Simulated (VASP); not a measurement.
Data:

```
CELL_PARAMETERS angstrom
      3.89121     0.00000     0.00000
      0.00000     3.89121     0.00000
      0.00000     0.00000     3.89121
ATOMIC_POSITIONS crystal
  Tl 0.00000 0.00000 0.00000
  Br 0.50000 0.50000 0.50000
```

Calculation: rev-vdW-DF2, VASP's PBE PAW potentials (set 64) (plane waves; VASP 6.6.1). Numerical set-up: 520 eV cut-off, 7×7×7 Γ-centred mesh, Gaussian smearing of 0.050 eV, potentials Tl_d Br.

Q: Give the stress tensor in GPa (positive for a compressed cell).

A: 
```
1.75  0.00  0.00
0.00  1.75  0.00
0.00  0.00  1.75
```
The pressure is its mean diagonal, 1.75 GPa.

The compound is TlBr in the CsCl type structure. This cell is one point of a volume scan, at 0.94 of the reference volume.
